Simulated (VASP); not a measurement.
Computed with PBE GGA, VASP's PBE PAW potentials (set 64) (plane waves; VASP).

A VASP calculation is set up with these files.

### POSCAR
```
La36O53
1
   11.8208521095     0.0000000000     0.0000000000
   -5.9104260547    10.2371572038     0.0000000000
    0.0000000000     0.0000000000    12.3173448209
La O
36 53
Direct
  0.2174499272   0.1021708000   0.3727421417
  0.1115075004   0.2225943690   0.1240000186
  0.2220234163   0.1112283925   0.8764094883
  0.1021928052   0.2174919502   0.6275540681
  0.2179281681   0.4486821323   0.3728397531
  0.1104362102   0.5563621887   0.1210655409
  0.2226313857   0.4440787685   0.8760958639
  0.1113829296   0.5552005244   0.6236605793
  0.2226133029   0.7778572431   0.3767497843
  0.1101390659   0.8869432739   0.1210521817
  0.2231492523   0.7779861069   0.8755505130
  0.1113256368   0.8889665289   0.6238206525
  0.5553212773   0.1110881735   0.3765198977
  0.4439300362   0.2220182858   0.1241808105
  0.5562500759   0.1099917763   0.8791151122
  0.4482282118   0.2172678505   0.6276522548
  0.5644058939   0.4482555592   0.3729774583
  0.4444304006   0.5546849791   0.1242009720
  0.5550381519   0.4437049647   0.8762617898
  0.4489177500   0.5637345161   0.6273435444
  0.5551065836   0.7769927387   0.3765240233
  0.4437709066   0.8883231166   0.1247609250
  0.5561007203   0.7789107573   0.8790216918
  0.4439193306   0.8883260654   0.6233333042
  0.8891643510   0.1112241004   0.3763323105
  0.7779899032   0.2229007276   0.1246284042
  0.8868624682   0.1100294651   0.8790763668
  0.7778293394   0.2225368557   0.6233174871
  0.8887720265   0.4438231151   0.3767149622
  0.7795511140   0.5562707541   0.1211428420
  0.8886581815   0.4435806436   0.8755004423
  0.7774092832   0.5552334131   0.6238464778
  0.8886207531   0.7777972578   0.3767483219
  0.7779235680   0.8883758081   0.1247660780
  0.8883498715   0.7780989250   0.8755634013
  0.7777799552   0.8883672040   0.6233572397
  0.2209025241   0.1089579059   0.1767551377
  0.1159551882   0.2246869066   0.3266774284
  0.0001813030   0.0002201202   0.9998942331
  0.2244193573   0.1157371980   0.6736940208
  0.1088330127   0.2210739105   0.8233780106
  0.9991089401   0.9990459572   0.4999344286
  0.2215343121   0.4455466476   0.1769355363
  0.1101721494   0.5566210887   0.3216118537
  0.0004520770   0.3334163163   0.0001038314
  0.2248773076   0.4417070702   0.6729323666
  0.1121576180   0.5545188846   0.8219543220
  0.9984054790   0.3331006399   0.4997870512
  0.2226539449   0.7779066007   0.1768713143
  0.1098100594   0.8864406431   0.3215485134
  0.0000906298   0.6665768768   0.0004623369
  0.2219390615   0.7773571064   0.6771014020
  0.1118722207   0.8902611262   0.8223183447
  0.0001034039   0.6666333808   0.5003159893
  0.5545441892   0.1117525909   0.1782552787
  0.4416611828   0.2241921617   0.3269473050
  0.3333764876   0.0001556650   0.0001994765
  0.5564684022   0.1097844171   0.6784051555
  0.4449880841   0.2207057193   0.8235913195
  0.3326861699   0.9982976265   0.5004937009
  0.5576718981   0.4449939549   0.1771291375
  0.4419564993   0.5500624784   0.3272383307
  0.3333760334   0.3334151804   0.0001965177
  0.5504536034   0.4412821640   0.6733729567
  0.4454714659   0.5570767616   0.8232027304
  0.5544949916   0.7755923112   0.1783992058
  0.4446992764   0.8888294199   0.3233184936
  0.3335285018   0.6663353344   0.9997982612
  0.5564628640   0.7794670751   0.6783214847
  0.4442019585   0.8885199956   0.8230660159
  0.3332534260   0.6678990574   0.4998825826
  0.8904808973   0.1118975322   0.1779953489
  0.7774468550   0.2217839309   0.3230129994
  0.6664871292   0.9998401017   0.0000000565
  0.8863216772   0.1097207802   0.6784156197
  0.7777939368   0.2224635773   0.8231866845
  0.6664638503   0.9998327385   0.4998947257
  0.8888661109   0.4440646362   0.1768233603
  0.7801844860   0.5566220271   0.3216500061
  0.6662490957   0.3331614983   0.9998920378
  0.8891451198   0.4445858549   0.6769986091
  0.7761370107   0.5545978202   0.8222005053
  0.6681847854   0.3333871844   0.4997544928
  0.8885371294   0.7778457015   0.1768330388
  0.7774945195   0.8887922322   0.3233388808
  0.6659631398   0.6660255910   0.0001807780
  0.8889674644   0.7775999398   0.6770897952
  0.7776734509   0.8885390759   0.8231552001
  0.6679969643   0.6673901542   0.5005170842
```

### KPOINTS
```
kpoints
0
Gamma
1 1 1
```

**INCAR**
```
SYSTEM = La36O53
PREC = Normal
ENCUT = 400
EDIFF = 1E-6
NELM = 100
ALGO = Fast
LREAL = Auto
LASPH = .TRUE.
ISMEAR = 0
SIGMA = 0.05
GGA = PE
LMAXMIX = 6
LWAVE = .TRUE.
LCHARG = .FALSE.
NELMIN = 4
ISYM = 0
NELECT = 713.0
ISPIN = 2
NUPDOWN = 1
LORBIT = 11
LHYPERFINE = .TRUE.
```

POTCAR, in this order: La O (PBE.64 set). Program: vasp_gam. Read from the step before: WAVECAR. The INCAR's line for the spin-polarised start is left out here.

Output of the run:

File OSZICAR:
```
       N       E                     dE             d eps       ncg     rms          rms(c)
DAV:   1    -0.751711162476E+03   -0.75171E+03   -0.18964E-04  3280   0.348E-02    0.943E-03
RMM:   2    -0.751711158542E+03    0.39343E-05   -0.42503E-05  2733   0.158E-02    0.557E-03
RMM:   3    -0.751711159180E+03   -0.63839E-06   -0.53670E-05  2965   0.121E-02    0.454E-03
RMM:   4    -0.751711159270E+03   -0.90127E-07   -0.80252E-06  2497   0.604E-03
   1 F= -.75171116E+03 E0= -.75171116E+03  d E =-.159246E-16  mag=     1.0000
```

File OUTCAR:
```
------------------------ aborting loop because EDIFF is reached ----------------------------------------
  FORCE on cell =-STRESS in cart. coord.  units (eV):
  Direction    XX          YY          ZZ          XY          YZ          ZX
  --------------------------------------------------------------------------------------
  Total      -37.6540710    -37.8762399    -36.2733402     -0.1852543     -0.0017632      0.0357082
  in kB      -40.4741059    -40.7129137    -38.9899677     -0.1991286     -0.0018953      0.0383825
  external PRESSURE =     -40.0589958 kB  Pullay stress =       0.0000000 kB
  volume of cell :     1490.55
      direct lattice vectors                 reciprocal lattice vectors
    11.820852110  0.000000000  0.000000000     0.084596270  0.048841684  0.000000000
    -5.910426055 10.237157204  0.000000000     0.000000000  0.097683369  0.000000000
     0.000000000  0.000000000 12.317344821     0.000000000  0.000000000  0.081186328
 POSITION                                       TOTAL-FORCE (eV/Angst)
 -----------------------------------------------------------------------------------
      1.96657      1.04594      4.59119         0.003962      0.000804     -0.000343
      0.00249      2.27873      1.52735         0.010258     -0.004012      0.000531
      1.96710      1.13866     10.79504         0.003231      0.002190     -0.006963
     -0.07746      2.22650      7.72980        -0.003104     -0.001220     -0.007291
     -0.07581      4.59323      4.59240        -0.000908     -0.002305      0.002100
     -1.98289      5.69557      1.49121         0.001207     -0.006725     -0.002836
      0.00700      4.54610     10.79117        -0.004170     -0.006514     -0.002744
     -1.96483      5.68368      7.68184        -0.016380      0.006891      0.000595
     -1.96599      7.96305      4.64056         0.002525      0.002180     -0.000848
     -3.94028      9.07978      1.49104         0.001032      0.009725     -0.004254
     -1.96042      7.96437     10.78446        -0.017371     -0.007196     -0.005680
     -3.93821      9.10049      7.68381        -0.001681     -0.013847      0.000359
      5.90779      1.13723      4.63773         0.013056     -0.005104      0.006668
      3.93541      2.27284      1.52958        -0.006346      0.006887     -0.003075
      5.92525      1.12600     10.82836        -0.008820      0.006292     -0.004152
      4.01429      2.22421      7.73101         0.005164      0.001321     -0.004993
      4.02238      4.58886      4.59409        -0.003537      0.003505     -0.002899
      1.97512      5.67840      1.52983        -0.003937     -0.007277     -0.000660
      3.93854      4.54228     10.79322        -0.001464      0.000272     -0.002236
      1.97468      5.77104      7.72721        -0.002163      0.003493     -0.004480
      1.96947      7.95420      4.63778         0.001753      0.017191      0.011654
     -0.00462      9.09390      1.53672        -0.000878      0.004097      0.001714
      1.96989      7.97383     10.82721         0.000148     -0.002666     -0.000038
     -0.00288      9.09393      7.67781        -0.006767      0.001241      0.007460
      9.85330      1.13862      4.63541        -0.010276     -0.006117      0.014013
      7.87907      2.28187      1.53509         0.002370     -0.005692      0.003958
      9.83315      1.12639     10.82789         0.015827      0.005914     -0.003098
      7.87932      2.27814      7.67762         0.002285      0.005938      0.010175
      7.88286      4.54349      4.64013        -0.002208     -0.006446      0.000886
      5.92716      5.69463      1.49216        -0.008488     -0.004649     -0.006303
      7.88295      4.54100     10.78384        -0.001922      0.009847     -0.007123
      5.90797      5.68401      7.68413         0.015086      0.007873     -0.004019
      5.90714      7.96243      4.64054        -0.006101      0.003758     -0.002085
      3.94504      9.09444      1.53679         0.001679      0.000822      0.003296
      5.90216      7.96552     10.78462         0.017744     -0.007229     -0.006936
      3.94339      9.09435      7.67811         0.007276      0.000174      0.007455
      1.96727      1.11542      2.17715         0.003732      0.008569      0.011776
      0.04269      2.30016      4.02380         0.000664      0.002622      0.012606
      0.00084      0.00225     12.31604        -0.001824     -0.002289      0.000632
      1.96877      1.18482      8.29812        -0.003097      0.004880     -0.011821
     -0.02014      2.26317     10.14183         0.011323      0.003494     -0.013069
      5.90553     10.22739      6.15786        -0.008972     -0.017847      0.002420
     -0.01465      4.56113      2.17938         0.003567     -0.008797      0.008414
     -1.98754      5.69822      3.96140         0.003660     -0.007696     -0.001905
     -1.96529      3.41324      0.00128         0.000641     -0.002634      0.000987
      0.04756      4.52182      8.28874        -0.009736     -0.003955     -0.003720
     -1.95164      5.67670     10.12429         0.003727     -0.005727     -0.000636
      9.83324      3.41000      6.15605        -0.008225     -0.000254      0.006454
     -1.96580      7.96355      2.17858        -0.000213     -0.001551     -0.009831
     -3.94119      9.07463      3.96062         0.001056      0.008364     -0.001378
     -3.93868      6.82385      0.00569        -0.000189     -0.003071     -0.007400
     -1.97100      7.95793      8.34009         0.000944      0.002446      0.006220
     -3.93940      9.11374     10.12878        -0.000031      0.011125     -0.010055
     -3.93886      6.82443      6.16256        -0.000242      0.000564      0.004628
      5.89468      1.14403      2.19563        -0.001958      0.003520     -0.000775
      3.89574      2.29509      4.02712        -0.001660      0.002241      0.015197
      3.93987      0.00159      0.00246         0.000881      0.000842     -0.001224
      5.92906      1.12388      8.35615        -0.007105      0.005316      0.004801
      3.95567      2.25940     10.14446        -0.003741      0.008262     -0.021115
     -1.96773     10.21973      6.16475         0.012199     -0.008211     -0.009311
      3.96205      4.55547      2.18176        -0.012792     -0.001474      0.003693
      1.97320      5.63108      4.03071         0.003173      0.001086      0.010112
      1.97016      3.41322      0.00242        -0.000094     -0.001880     -0.002199
      3.89867      4.51747      8.29417         0.001919      0.002881     -0.007550
      1.97329      5.70288     10.13967        -0.000818     -0.003896     -0.014985
      1.97052      7.93986      2.19740        -0.001428     -0.000610     -0.001278
      0.00336      9.09909      3.98243        -0.003663      0.000384     -0.010794
      0.00427      6.82138     12.31486         0.000610     -0.003695      0.004340
      1.97088      7.97953      8.35512         0.001278     -0.003239      0.005147
     -0.00069      9.09592     10.13799        -0.000807     -0.000257      0.018329
     -0.00823      6.83739      6.15723        -0.004072      0.008505      0.002080
      9.86488      1.14551      2.19243         0.006273     -0.000152      0.008980
      7.87925      2.27044      3.97866         0.003400      0.001600     -0.006145
      1.96896     10.23552      0.00000         0.001863     -0.001637      0.006102
      9.82858      1.12323      8.35628         0.015430      0.005859      0.004478
      7.87933      2.27739     10.13947         0.003123     -0.003658      0.018349
      1.96873     10.23544      6.15738         0.001371      0.000826     -0.004359
      7.88254      4.54596      2.17799        -0.002108     -0.004913     -0.008518
      5.93257      5.69823      3.96187        -0.010403     -0.005424     -0.001486
      5.90651      3.41063     12.31602         0.000419     -0.002925      0.010218
      7.88276      4.55130      8.33883        -0.003969     -0.001616      0.007087
      5.89669      5.67751     10.12733        -0.011784     -0.006572     -0.008942
      5.92805      3.41294      6.15565         0.008163     -0.003963      0.003336
      5.90587      7.96293      2.17811         0.002107     -0.000728     -0.010345
      3.93751      9.09871      3.98268         0.002724      0.000419     -0.009530
      3.93576      6.81821      0.00223         0.001135     -0.000372      0.001349
      5.91241      7.96041      8.33995        -0.000199     -0.000922      0.005338
      3.94112      9.09611     10.13909         0.001870     -0.002294      0.018210
      3.95173      6.83218      6.16504         0.003800      0.015044     -0.010721
 -----------------------------------------------------------------------------------
    total drift:                                0.002523     -0.007400     -0.017822
  FREE ENERGIE OF THE ION-ELECTRON SYSTEM (eV)
  ---------------------------------------------------
  free  energy   TOTEN  =      -751.7111592705 eV

  energy  without entropy=     -751.7111592705  energy(sigma->0) =     -751.71115927
...
```
(Selected blocks of OUTCAR.)

At this cut-off the stress carries a Pulay error, which pulls relaxed volumes low. The cell is charged, with a uniform compensating background.  The supercell is sampled at Γ alone, which is coarse: total energies, pressure and levels can be off, energies of defects by several tenths of an eV. The run has a spin-polarised start.

The cell is a supercell of hexagonal La2O3 (P-3m1) with one oxygen atom removed: an oxygen vacancy of charge +1.
